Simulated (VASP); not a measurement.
A 71-atom supercell of GaN (wurtzite) holds C on the Ga site with a neighbouring N vacancy in charge state -1. It is relaxed twice with PBE, then computed with HSE06 at fixed atoms, with the total moment held at 1 and at 3 μB. The numbers are results of HSE06 screened hybrid, VASP's PBE PAW potentials (set 64) (plane waves; VASP), not measurements. Numerical set-up: PREC = Normal, LREAL = Auto, ISYM = 0, NELECT = 285.0, EDIFF = 1E-5, 400 eV cut-off, 1×1×1 Γ-centred mesh, Gaussian smearing of 0.050 eV, potentials Ga N C.

The cell is charged, with a uniform compensating background. The supercell is sampled at Γ alone, which is coarse: total energies, pressure and levels can be off, energies of defects by several tenths of an eV.

### Question
Which spin state lies lower, and by how much?

### Answer
The state with 1 μB lies lower, by 0.58 eV.

The cell is a supercell with a defect, built from GaN (wurtzite). The cell's shape and the atomic positions of both states come from PBE relaxations. The HSE06 energies are single points on them, with forces of up to 0.5 eV/Å left.
